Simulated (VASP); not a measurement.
Output of a VASP run:

**OSZICAR**
```
       N       E                     dE             d eps       ncg     rms          rms(c)
DAV:   1    -0.155451846826E+03   -0.15545E+03   -0.40560E-04  6064   0.856E-02    0.517E-02
DAV:   2    -0.155452766729E+03   -0.91990E-03   -0.50244E-03  6008   0.302E-01    0.145E-01
DAV:   3    -0.155451657876E+03    0.11089E-02   -0.24759E-03  5644   0.226E-01    0.106E-02
DAV:   4    -0.155451680704E+03   -0.22828E-04   -0.20746E-04  5512   0.248E-02    0.514E-03
DAV:   5    -0.155451682148E+03   -0.14445E-05   -0.10249E-05  4292   0.899E-03    0.337E-03
DAV:   6    -0.155451682684E+03   -0.53552E-06   -0.50931E-07  2824   0.307E-03
   1 F= -.15545168E+03 E0= -.15545359E+03  d E =0.572132E-02
```

**OUTCAR**
```
------------------------ aborting loop because EDIFF is reached ----------------------------------------
  FORCE on cell =-STRESS in cart. coord.  units (eV):
  Direction    XX          YY          ZZ          XY          YZ          ZX
  --------------------------------------------------------------------------------------
  Total       -8.4073375    -12.5784396     -1.7803976      0.0000000      0.0000000      0.0000000
  in kB      -20.6620945    -30.9131053     -4.3755522      0.0000000      0.0000000      0.0000000
  external PRESSURE =     -18.6502506 kB  Pullay stress =       0.0000000 kB
  volume of cell :      651.92
      direct lattice vectors                 reciprocal lattice vectors
     6.617221172  0.000000000  0.000000000     0.151120837 -0.106858563  0.000000000
     3.308610586  4.679082208  0.000000000     0.000000000  0.213717126  0.000000000
     0.000000000  0.000000000 21.055152570     0.000000000  0.000000000  0.047494313
 POSITION                                       TOTAL-FORCE (eV/Angst)
 -----------------------------------------------------------------------------------
      6.61722      2.33954      7.12332         0.000000      0.000000      0.009873
      3.30861      2.33954      7.12332        -0.000000      0.000000      0.009873
      4.96292      0.00000      7.12332         0.000000      0.000000      0.009873
      1.65431      0.00000      7.12332         0.000000      0.000000      0.009873
      0.00000      0.00000      9.34814         0.000000     -0.000000     -0.006557
      3.30861      0.00000      9.34814        -0.000000      0.000000     -0.006557
      1.65431      2.33954      9.34814         0.000000     -0.000000     -0.006557
      4.96292      2.33954      9.34814        -0.000000     -0.000000     -0.006557
      6.61722      2.33954     11.70701         0.000000      0.000000      0.006557
      3.30861      2.33954     11.70701         0.000000     -0.000000      0.006557
      4.96292      0.00000     11.70701        -0.000000     -0.000000      0.006557
      1.65431      0.00000     11.70701         0.000000     -0.000000      0.006557
      0.00000      0.00000     13.93183        -0.000000     -0.000000     -0.009873
      3.30861      0.00000     13.93183        -0.000000      0.000000     -0.009873
      1.65431      2.33954     13.93183         0.000000      0.000000     -0.009873
      4.96292      2.33954     13.93183         0.000000     -0.000000     -0.009873
 -----------------------------------------------------------------------------------
    total drift:                                0.000000      0.000000      0.000000
  FREE ENERGIE OF THE ION-ELECTRON SYSTEM (eV)
  ---------------------------------------------------
  free  energy   TOTEN  =      -155.4516826837 eV

  energy  without entropy=     -155.4574040030  energy(sigma->0) =     -155.45358979

 total charge

# of ion       s       p       d       tot
------------------------------------------
    1        2.220   5.951   2.563  10.734
    2        2.220   5.951   2.563  10.734
    3        2.220   5.951   2.563  10.734
    4        2.220   5.951   2.563  10.734
    5        2.222   6.008   2.510  10.739
    6        2.222   6.008   2.510  10.739
    7        2.222   6.008   2.510  10.739
    8        2.222   6.008   2.510  10.739
    9        2.222   6.008   2.510  10.739
   10        2.222   6.008   2.510  10.739
   11        2.222   6.008   2.510  10.739
   12        2.222   6.008   2.510  10.739
   13        2.220   5.951   2.563  10.734
   14        2.220   5.951   2.563  10.734
   15        2.220   5.951   2.563  10.734
   16        2.220   5.951   2.563  10.734
--------------------------------------------------
tot         35.528  95.673  40.582 171.784
```
(Selected blocks of OUTCAR.)

### POSCAR
```
Nb16
1
    6.6172211722     0.0000000000     0.0000000000
    3.3086105861     4.6790822083     0.0000000000
    0.0000000000     0.0000000000    21.0551525704
Nb
16
Direct
  0.7500000000   0.5000000000   0.3383174120
  0.2500000000   0.5000000000   0.3383174120
  0.7500000000   0.0000000000   0.3383174120
  0.2500000000   0.0000000000   0.3383174120
  0.0000000000   0.0000000000   0.4439834313
  0.5000000000   0.0000000000   0.4439834313
  1.0000000000   0.5000000000   0.4439834313
  0.5000000000   0.5000000000   0.4439834313
  0.7500000000   0.5000000000   0.5560165687
  0.2500000000   0.5000000000   0.5560165687
  0.7500000000   0.0000000000   0.5560165687
  0.2500000000   1.0000000000   0.5560165687
  0.0000000000   0.0000000000   0.6616825880
  0.5000000000   1.0000000000   0.6616825880
  0.0000000000   0.5000000000   0.6616825880
  0.5000000000   0.5000000000   0.6616825880
```

**Question.** Reconstruct the remaining input files.

**Answer.** One answer among several that fit: the input of the run itself, PBE GGA, plane waves, VASP's PBE PAW potentials (set 64).

KPOINTS:
```
Automatic mesh
0
Gamma
5 6 1
0 0 0
```

INCAR:
```
ISMEAR = 1   # Methfessel-Paxton
LWAVE = F
DIPOL = 0.5 0.5 0.5
ALGO = Normal   # blocked Davidson
SYSTEM = Nb16
ENCUT = 400   # plane-wave cut-off (eV)
SIGMA = 0.1   # width (eV)
NELM = 100   # most electronic steps
EDIFF = 1E-6   # SCF stop (eV)
LMAXMIX = 4   # l cut-off of mixed one-centre charges
LVHAR = T
PREC = Normal
LCHARG = F
IDIPOL = 3
LASPH = T
GGA = PE   # PBE
NELMIN = 4
LREAL = F
LDIPOL = T
LORBIT = 11   # lm-projected
```

POTCAR, in this order: Nb_sv (PBE.64 set). Program: vasp_std. Read from the step before: WAVECAR.

The cell is a thin slab with vacuum, built from Nb (bcc): (110) face.
